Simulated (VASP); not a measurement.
```
TbN
1.0
    0.00000     2.47176     2.47176
    2.47176     0.00000     2.47176
    2.47176     2.47176     0.00000
Tb N
1 1
Cartesian
  2.47176   2.47176   2.47176
  0.00000   0.00000   0.00000
```

All values below come from PBE GGA, VASP's PBE PAW potentials (set 64) (plane waves; VASP 6.6.1). Numerical set-up: 500 eV cut-off, Gaussian smearing of 0.050 eV, potentials Tb_3 N.

The 4f electrons are frozen in the core of the lanthanide potential, so 4f levels, which can set the real gap, and their magnetism are missing.

**Question.** What does the run give for the band gap (along the path) with the smallest direct gap where there is one?

**Answer.** 
The band gap (along the path) comes out as 0.02 eV. The smallest direct gap (along the path) comes out as 0.32 eV.

Total energies compare only between runs with the same potentials, cut-off and functional.

The structure comes from a computed database's TbN entry (Fm-3m); how it stands against other phases isn't given here. It was relaxed first.
